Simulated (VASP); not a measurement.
# BaNiAu (BaNiAu in the AlB2 type) (P-6m2) in VASP: notebook

BaNiAu (BaNiAu in the AlB2 type) is run at these levels: PBE; tasks: single point, relaxation of cell and atoms.

Program: VASP 6.6.1. These are calculated values, not measurements. Logs are shortened: lines on timing, memory, paths and dates and some standing lists are left out, and cuts for length are marked.

## Step 1: The cell of the first run

The structure is hexagonal, space group P-6m2 (No. 187). The conventional cell has a = 4.434 Å, b = 4.434 Å, c = 4.579 Å, α = 90.00°, β = 90.00°, γ = 120.00°. Ba (site symmetry -6m2) has 6 Au at 3.43 Å and 6 Ni at 3.43 Å and 8 Ba at 4.43 to 4.58 Å within 4.6 Å. Within 3.5 Å of Au (site symmetry -6m2) lie 3 Ni at 2.56 Å and 6 Ba at 3.43 Å. Within 3.5 Å of Ni (site symmetry -6m2) lie 3 Au at 2.56 Å and 6 Ba at 3.43 Å.

## Step 2: Single point, PBE

Contents of INCAR:

```
SYSTEM = BaNiAu
PREC = Accurate
ENCUT = 520
EDIFF = 1E-7
ISMEAR = 0
SIGMA = 0.1
LREAL = .False.
LASPH = .True.
NELM = 100
ALGO = Normal
ISIF = 2
LWAVE = .False.
LCHARG = .False.
GGA = PE
NBANDS = 22
```

Contents of KPOINTS:

```
Automatic mesh
0
Gamma
  9 9 6
  0 0 0
```

Contents of POSCAR:

```
BaNiAu
1.0
    4.4340154096      0.0000000000      0.0000000000
   -2.2170077048      3.8399699855      0.0000000000
    0.0000000000      0.0000000000      4.5791087729
Ba Au Ni
1 1 1
Direct
    0.0000000000      0.0000000000      0.0000000000
    0.3333333333      0.6666666667      0.5000000000
    0.6666666667      0.3333333333      0.5000000000
```

Potentials or basis: VASP PAW PBE potentials, release 64 (Ba_sv, Au, Ni).

Run with:

```
> cat potpaw_PBE.64/Ba_sv/POTCAR potpaw_PBE.64/Au/POTCAR potpaw_PBE.64/Ni/POTCAR > POTCAR
> mpirun -np 1 vasp_std > vasp.out
```

OUTCAR:

```text
SYSTEM = BaNiAu
   PREC = Accurate
   ENCUT = 520
   EDIFF = 1E-7
   ISMEAR = 0
   LREAL = .False.
   LASPH = .True.
   NELM = 100
   ISIF = 2
   GGA = PE

 ion  position               nearest neighbor table
   1  0.000  0.000  0.000-   2 3.43   3 3.43   2 3.43   3 3.43   3 3.43   3 3.43   2 3.43   2 3.43
                             3 3.43   3 3.43   2 3.43   2 3.43
   2  0.333  0.667  0.500-   3 2.56   3 2.56   3 2.56   1 3.43   1 3.43   1 3.43   1 3.43   1 3.43
                             1 3.43
   3  0.667  0.333  0.500-   2 2.56   2 2.56   2 2.56   1 3.43   1 3.43   1 3.43   1 3.43   1 3.43
                             1 3.43

  LATTYP: Found a hexagonal cell.
 ALAT       =     4.4340154096
 C/A-ratio  =     1.0327227918

  Lattice vectors:

 A1 = (   4.4340154096,   0.0000000000,   0.0000000000)
 A2 = (  -2.2170077048,   3.8399699855,   0.0000000000)
 A3 = (   0.0000000000,   0.0000000000,   4.5791087729)

Analysis of symmetry for initial positions (statically):
=====================================================================
 Subroutine PRICEL returns:
 Original cell was already a primitive cell.

 Routine SETGRP: Setting up the symmetry group for a
 hexagonal supercell.

 Subroutine GETGRP returns: Found 12 space group operations
 (whereof 12 operations were pure point group operations)
 out of a pool of 24 trial point group operations.

The static configuration has the point symmetry D_3h.

Analysis of symmetry for dynamics (positions and initial velocities):
=====================================================================
 Subroutine PRICEL returns:
 Original cell was already a primitive cell.

 Routine SETGRP: Setting up the symmetry group for a
 hexagonal supercell.

 Subroutine GETGRP returns: Found 12 space group operations
 (whereof 12 operations were pure point group operations)
 out of a pool of 24 trial point group operations.

The dynamic configuration has the point symmetry D_3h.

 Subroutine INISYM returns: Found 12 space group operations
 (whereof 12 operations are pure point group operations),
 and found     1 'primitive' translations

----------------------------------------------------------------------------------------

                                     Primitive cell

  volume of cell :      77.9661
[... 86 lines left out ...]
   LNONCOLLINEAR =      F non collinear calculations
   LSORBIT =      F    spin-orbit coupling
   LASPH  =      T    aspherical Exc in radial PAW
   ENCUT  =  520.0 eV  38.22 Ry    6.18 a.u.   8.24  8.24  8.51*2*pi/ulx,y,z
   NELM   =    100;   NELMIN=  2; NELMDL= -5     # of ELM steps
   EDIFF  = 0.1E-06   stopping-criterion for ELM
   LREAL  =      F    real-space projection
   EDIFFG = 0.1E-05   stopping-criterion for IOM
   NSW    =      0    number of steps for IOM
   IBRION =     -1    ionic relax: 0-MD 1-quasi-New 2-CG
   NFREE  =      0    steps in history (QN), initial steepest desc. (CG)
   ISIF   =      2    stress and relaxation
   ISYM   =      2    0-nonsym 1-usesym 2-fastsym
   POTIM  = 0.5000    time-step for ionic-motion
   TEBEG  =    0.0;   TEEND  =   0.0 temperature during run
   PSTRESS=    0.0 pullay stress
   NELECT =      31.0000    total number of electrons
   NUPDOWN=      -1.0000    fix difference up-down
   EMIN   =  10.00;   EMAX   =-10.00  energy-range for DOS
   EFERMI =   0.00;   METHOD = LEGACY
   ISMEAR =     0;   SIGMA  =   0.10  broadening in eV -4-tet -1-fermi 0-gaus
   EFERMI_NEDOS =   21; number of points for ismear=-14 and -15
   IALGO  =     38    algorithm
   IMIX   =      4    mixing-type and parameters
     AMIX     =   0.40;   BMIX     =  1.00
     AMIX_MAG =   1.60;   BMIX_MAG =  1.00
  volume/ion in A,a.u.               =      25.99       175.38
  Fermi-wavevector in a.u.,A,eV,Ry     =   1.203816  2.274882 19.717191  1.449173
  Thomas-Fermi vector in A             =   2.339559
   LORBIT       =      0    0 simple, 1 ext, 2 COOP (PROOUT), +10 PAW based schemes
   GGA     = PE    functional components
   LHFCALC =     F    Hartree Fock is set to
   AEXX    =    0.0000 exact exchange contribution
   IVDW    =     0    specifies the selected vdW correction
   LEPSILON=     F    determine dielectric tensor
   LRPA    =     F    only Hartree local field effects (RPA)
 non-spin polarized calculation
 Gauss-broadening in eV      SIGMA  =   0.10
  energy-cutoff  :      520.00
  volume of cell :       77.97
 maximum number of plane-waves:      2123
 NGX is ok and might be reduce to    36
   NGX = 17   NGY = 17   NGZ = 17

 number of electron      31.0000006 magnetization

 Free energy of the ion-electron system (eV)
  ---------------------------------------------------
  ext. energy  EPLUGINS =         0.00000000
  ---------------------------------------------------
  free energy    TOTEN  =       -11.55813940 eV

  energy without entropy =      -11.54579957  energy(sigma->0) =      -11.55196949

 E-fermi :   4.5543     XC(G=0):  -9.9200

 val. band max:        4.5132792413   @ k =   0.3333   0.1111   0.3333
 cond. band min:       4.5622271988   @ k =   0.3333   0.1111   0.1667
 fundamental gap:      0.0489479575
 Fermi energy:         4.5543404485

 k-point     1 :       0.0000    0.0000    0.0000
  band No.  band energies     occupation
      1     -23.2138      2.00000
      2      -8.3500      2.00000
      3      -8.3273      2.00000
      4      -8.3273      2.00000
      5      -1.6244      2.00000
      6      -0.0123      2.00000
[... 589 lines left out ...]
     21       9.7669      0.00000
     22       9.9370      0.00000

 [... further k-points ...]

------------------------ aborting loop because EDIFF is reached ----------------------------------------

  FORCE on cell =-STRESS in cart. coord.  units (eV):
  Direction    XX          YY          ZZ          XY          YZ          ZX
  --------------------------------------------------------------------------------------
  -------------------------------------------------------------------------------------
  Total        0.2026166      0.2026166      0.2611061      0.0000000      0.0000000      0.0000000
  in kB        4.1637023      4.1637023      5.3656412      0.0000000      0.0000000      0.0000000
  external PRESSURE =       4.5643486 kB  Pullay stress =       0.0000000 kB

 VOLUME and BASIS-vectors are now :
 -----------------------------------------------------------------------------
  energy-cutoff  :      520.00
  volume of cell :       77.97
      direct lattice vectors                 reciprocal lattice vectors
     4.434015410  0.000000000  0.000000000     0.225529212  0.130209351  0.000000000
    -2.217007705  3.839969985  0.000000000     0.000000000  0.260418702  0.000000000
     0.000000000  0.000000000  4.579108773     0.000000000  0.000000000  0.218383107

 POSITION                                       TOTAL-FORCE (eV/Angst)
 -----------------------------------------------------------------------------------
      0.00000      0.00000      0.00000        -0.000000      0.000000      0.000000
     -0.00000      2.55998      2.28955         0.000000      0.000000      0.000000
      2.21701      1.27999      2.28955         0.000000      0.000000      0.000000
 -----------------------------------------------------------------------------------
    total drift:                                0.000000     -0.000000     -0.000000

  FREE ENERGIE OF THE ION-ELECTRON SYSTEM (eV)
  ---------------------------------------------------
  free  energy   TOTEN  =       -11.5581394002 eV

  energy  without entropy=      -11.5457995704  energy(sigma->0) =      -11.55196949
```

stdout:

```text
POSCAR found type information on POSCAR BaAuNi
 POSCAR found :  3 types and       3 ions
 scaLAPACK will be used
 LDA part: xc-table for (Slater+PW92), standard interpolation
 POSCAR, INCAR and KPOINTS ok, starting setup
 FFT: planning ... GRIDC
 FFT: planning ... GRID_SOFT
 FFT: planning ... GRID
 WAVECAR not read
 entering main loop
```

Run time: 45 s. Hardware: 1 thread of Intel Xeon Platinum 8559C (Emerald Rapids), shared host; peak memory 0.27 GiB.

What came out:

```yaml
Free_energy: -11.5581 eV
Pressure: 0.5 GPa
Band_gap_on_the_k_mesh: zero (an odd number of electrons rules out a gap without spin polarisation)
```

Caveat: spin-orbit coupling is left out, which moves the levels of the heavy elements.

## Step 3: Relaxation of cell and atoms, PBE

Contents of INCAR:

```
PREC = Accurate ; ENCUT = 600
EDIFF = 1E-7 ; ISMEAR = 0
SIGMA = 0.1 ; LREAL = False
LASPH = True ; NELM = 80
ALGO = Fast ; ISIF = 3
LWAVE = False ; LCHARG = False
GGA = PE ; IBRION = 2
NSW = 100 ; EDIFFG = -0.005
```

Contents of KPOINTS:

```
Automatic mesh
0
Gamma
  9 9 6
```

POSCAR is that of step 2.

Potentials or basis: VASP PAW PBE potentials, release 64 (Ba_sv, Au, Ni).

Run with:

```
> cat potpaw_PBE.64/Ba_sv/POTCAR potpaw_PBE.64/Au/POTCAR potpaw_PBE.64/Ni/POTCAR > POTCAR
> mpirun -np 1 vasp_std > vasp.out
```

Wall time 4.3 min (1 thread of Intel Xeon Platinum 8559C (Emerald Rapids), shared host); peak memory 0.32 GiB.

Results (log left out):

```yaml
Free_energy: -11.5592 eV
Relaxed_volume: 26.24 Å³/atom
Relaxed_cell: a = 4.440 Å, b = 4.440 Å, c = 4.611 Å, α = 90.00°, β = 90.00°, γ = 120.00°
Space_group_after_relaxing_to_0.1_Å: P-6m2 (No. 187)
Energy_gained_by_relaxing: 0.4 meV/atom
Ionic_steps: 8
Pressure_after_relaxing: 0.0 GPa
Band_gap_on_the_k_mesh: zero (an odd number of electrons rules out a gap without spin polarisation)
```

Step by step:
| step | energy change (eV) | largest force (eV/Å) | pressure (GPa) | volume (Å³) |
| --- | --- | --- | --- | --- |
| 1 | 0.0000 | 0.0000 | 0.49 | 77.97 |
| 2 | -0.0010 | 0.0000 | -0.13 | 78.87 |
| 3 | -0.0011 | 0.0000 | -0.02 | 78.69 |
| 4 | -0.0011 | 0.0000 | -0.01 | 78.68 |
| 5 | -0.0012 | 0.0000 | 0.01 | 78.69 |
| 6 | -0.0013 | 0.0000 | 0.01 | 78.71 |
| 7 | -0.0012 | 0.0000 | 0.02 | 78.75 |
| 8 | -0.0013 | 0.0000 | 0.01 | 78.72 |

Final structure:
```
Ba Au Ni
1.0
     4.44009    0.00000    0.00000
    -2.22004    3.84523    0.00000
     0.00000    0.00000    4.61083
Ba Au Ni
1 1 1
Direct
  0.00000 0.00000 0.00000
  0.33333 0.66667 0.50000
  0.66667 0.33333 0.50000
```

Levels at points of the mesh, in eV from the Fermi level:
```csv
k point,band 12,band 13,band 14,band 15,band 16,band 17,band 18,band 19
"(0.00, 0.00, 0.00)",-1.29,-1.10,-0.85,-0.85,1.83,1.85,1.85,2.73
"(0.00, 0.00, 0.50)",-1.40,-1.40,-0.80,-0.80,-0.68,3.45,3.45,4.02
```

Caveat: spin-orbit coupling is left out, which moves the levels of the heavy elements. Spin polarisation is off, so any magnetic state and its effect on volume and gap are missing.
